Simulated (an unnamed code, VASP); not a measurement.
# Cross-check of Ge12H13 (Ge wire along [111], 24 atoms a period, H-terminated) between VASP and the unnamed code, part 2 of 2

One calculation is typed for both programs; each brings its own data sets. How far apart do they land? Of the first pair: The structure shown is the start of the unnamed-code relaxation below; VASP solves that cell, so the two are compared at the walk's first step.

VASP 6.6.1 and the unnamed code.

So far. Step 4 (Side by side): The forces differ by 12 meV/Å r.m.s., which is 11.7 % of the r.m.s. force of 0.103 eV/Å (both taken over all components). Step 5 (unnamed code: relaxation, PBE): This is the run of step 2 again, met here at its other cell.

### Step 6. VASP: single point, PBE, relaxed atoms in a fixed cell, pair 2

Level of this step: PBE; plane waves and PAW (Ge_d, H) (VASP).

The same cell, functional, mesh and smearing now go to VASP, with its own data sets.

Contents of INCAR:

```
SYSTEM = Ge12H13
PREC = Accurate
ENCUT = 500
EDIFF = 1E-06
NELM = 120
ISMEAR = -1
SIGMA = 0.05
LREAL = Auto
ALGO = Normal
GGA = PE
NBANDS = 216
LORBIT = 11
LWAVE = .FALSE.
LCHARG = .FALSE.
ISIF = 2
LASPH = .TRUE.
GGA_COMPAT = .FALSE.
EFERMI = MIDGAP
KPAR = 4
```

Contents of POSCAR:

```
Ge12H13
1.0
   15.4570000000      0.0000000000      0.0000000000
    0.0000000000     16.7960000000      0.0000000000
    0.0000000000      0.0000000000      9.7423560850
Ge H
24 26
Direct
    0.3018174670      0.6403012858      0.9988518678
    0.4306650203      0.4317531073      0.9968279850
    0.5625091192      0.6418915801      0.9968273091
    0.3010019445      0.6407265315      0.2490674429
    0.4336617693      0.4331057360      0.2489696094
    0.5627276696      0.6388237777      0.2489699100
    0.6934570241      0.4322123322      0.2452405155
    0.4311077452      0.5716094564      0.3305149855
    0.5640549202      0.3642475103      0.3309754324
    0.6927243763      0.5693269938      0.3309751315
    0.4299979101      0.5721933060      0.5822124179
    0.5658560563      0.3637817913      0.5823958705
    0.6940627749      0.5681384420      0.5823971988
    0.2972579780      0.5074531748      0.6641794103
    0.4520580459      0.2772420354      0.6732930786
    0.4245284465      0.7103497095      0.6641839067
    0.5606362862      0.5027910533      0.6643413114
    0.7185740171      0.7021124727      0.6732730508
    0.3011603024      0.5025488418      0.9148995660
    0.4348264607      0.2921642565      0.9209020806
    0.4311271948      0.7096960275      0.9149002798
    0.5614257651      0.5023707669      0.9163541260
    0.6959565548      0.7083629203      0.9208938489
    0.6923579083      0.4328001804      0.9946495493
    0.5628778738      0.2773482782      0.2761030587
    0.7739101871      0.6137148829      0.2760886605
    0.2194908473      0.5981458198      0.3048983394
    0.3002910203      0.7269763028      0.3049067090
    0.3524399140      0.3893668861      0.3054602141
    0.5632821140      0.7254251472      0.3054637557
    0.7749211955      0.3889209979      0.3013445500
    0.2186541972      0.5575673620      0.6168335706
    0.2876315574      0.4234922953      0.6010147371
    0.3658479011      0.2974527147      0.6012609620
    0.3380467694      0.7479163531      0.6168831399
    0.4746480790      0.1898817982      0.6375330653
    0.4986982000      0.7600237044      0.6009856889
    0.6563953604      0.7606865014      0.6012897073
    0.8120536126      0.7278306407      0.6374523040
    0.6539997782      0.3293800498      0.6312832769
    0.7705083809      0.5150938653      0.6313034231
    0.2205659494      0.6834846926      0.9412546854
    0.6926333286      0.3468166617      0.9375868192
    0.7734106363      0.4755801993      0.9375971061
    0.2196289718      0.4596081405      0.9719054488
    0.3520351577      0.2491759301      0.9709324878
    0.4307593030      0.7961471340      0.9718916214
    0.5126272965      0.2517896210      0.9925227370
    0.6950336854      0.7958339480      0.9709583806
    0.7728507881      0.6665215496      0.9924830006
```

Contents of KPOINTS:

```
Automatic mesh
0
Gamma
1 1 7
0 0 0
```

The projector-augmented-wave data sets are Ge_d and H (PBE family, release 64).

On the command line:

```sh
$ mpirun -np 8 vasp_std
```

Output:

```text
[banner, memory and clock lines left out]
running    8 mpi-ranks, on    1 nodes
[...]
[... a notice as in an earlier step ...]

 LDA part: xc-table for (Slater+PW92), standard interpolation
 POSCAR, INCAR and KPOINTS ok, starting setup
[...]
entering main loop
       N       E                     dE             d eps       ncg     rms          rms(c)
DAV:   1     0.385550350759E+04    0.38555E+04   -0.16600E+05  1856   0.224E+03
DAV:   2     0.514298576700E+03   -0.33412E+04   -0.32492E+04  2280   0.530E+02
DAV:   3    -0.141143911462E+03   -0.65544E+03   -0.64402E+03  2424   0.220E+02
DAV:   4    -0.196314600567E+03   -0.55171E+02   -0.54876E+02  1984   0.696E+01
[...]
DAV:  25    -0.190907341413E+03   -0.35450E-05   -0.40149E-07  1248   0.928E-03    0.402E-04
DAV:  26    -0.190907343567E+03   -0.21540E-05   -0.38003E-07  1224   0.826E-03    0.268E-04
DAV:  27    -0.190907344018E+03   -0.45032E-06   -0.24041E-07  1272   0.420E-03
   1 F= -.19090734E+03 E0= -.19090734E+03  d E =-.120411E-10
```

Hardware: 8 MPI ranks of Intel Xeon Platinum 8259CL at 2.50GHz (Skylake/Cascade Lake), shared host.

OUTCAR, selected parts (step 6):

```text
  Total       -1.3592867     -1.2621969      3.9857148      0.0470753      0.0246352     -0.0395883
  in kB       -0.8610465     -0.7995444      2.5247694      0.0298201      0.0156053     -0.0250774
  external PRESSURE =       0.2880595 kB  Pullay stress =       0.0000000 kB

 POSITION                                       TOTAL-FORCE (eV/Angst)
 -----------------------------------------------------------------------------------
      4.66519     10.75450      9.73117        -0.022118      0.014283     -0.011601
      6.65679      7.25173      9.71145        -0.000827     -0.002547     -0.002213
      8.69470     10.78121      9.71145         0.000810      0.000775     -0.002122
      4.65259     10.76164      2.42650        -0.021677      0.012552      0.015937
      6.70311      7.27444      2.42555        -0.022597     -0.009130      0.006168
      8.69808     10.72968      2.42555        -0.002166      0.024554      0.006339
     10.71877      7.25944      2.38922         0.022453     -0.014072      0.010216
      6.66363      9.60075      3.21999         0.000607      0.000297      0.004608
      8.71860      6.11790      3.22448         0.000359     -0.024927     -0.008888
     10.70744      9.56242      3.22448         0.020682      0.011383     -0.008111
      6.64648      9.61056      5.67212        -0.002298      0.002481     -0.007525
      8.74644      6.11008      5.67391         0.023486     -0.012360      0.005965
     10.72813      9.54245      5.67392         0.021437     -0.011459      0.004930
      4.59472      8.52318      6.47067        -0.024695     -0.007965     -0.017543
[...]
-----------------------------------------------------------------------------------
    total drift:                               -0.008254     -0.008136     -0.019248

  FREE ENERGIE OF THE ION-ELECTRON SYSTEM (eV)
  ---------------------------------------------------
  free  energy   TOTEN  =      -190.9073440175 eV

  energy  without entropy=     -190.9073440175  energy(sigma->0) =     -190.90734402

[... 1 part as in an earlier step ...]

[... 2 further parts left out ...]
[key lines of the parts left out:]
E-fermi :  -1.7604
```

### Step 7. Differences

What differs besides the data sets and the points named for the pairs above, as far as they apply: the cutoff is 420 eV in the unnamed code and 500 eV in VASP (PREC = Accurate, projectors in real space). Total energies have different zeros and are not compared.

The two programs side by side:

| quantity | unnamed code | VASP | difference |
| --- | --- | --- | --- |
| pressure (GPa) | 0.11 | 0.03 | +0.08 |
| gap on the k mesh (eV) | 2.548 | 2.553 | -0.004 |

The largest component of a force difference here is 27 meV/Å. A gap on the mesh is an upper bound, since the band edges may lie between its points.

### Step 8. Results

```yaml
r_m_s_force_difference_single_point_pbe_start_cell_pair_1: 12 meV/Å
r_m_s_force_difference_single_point_pbe_relaxed_atoms_in_a_fixed_cell_pair_2: 15 meV/Å
```

The r.m.s. force difference is 15 meV/Å (single point, PBE, relaxed atoms in a fixed cell, pair 2), beyond the 12 meV/Å picked in this series as the mark of a large difference. What causes the difference of the single point, PBE, start cell, pair 1 pair stays open here. What causes the difference of the single point, PBE, relaxed atoms in a fixed cell, pair 2 pair stays open here. Such differences can come from data sets, numerical settings and the points named under the comparisons, not from the functional's error against experiment.

[Lines on the potential files, build, host, timing and source positions are cut from VASP's logs without a mark.]

[Logs are printed without paths, hosts, clocks, repeated set-up lines and the standing remarks that a program may print on its own settings, such as how far it seeks lower states.]

[Hosts, paths, dates, database ids (printed as entryN), source tags and the programs' standing remarks are cut or masked in the printed files.]

[VASP runs that did not converge can be left out without a line of their own.]
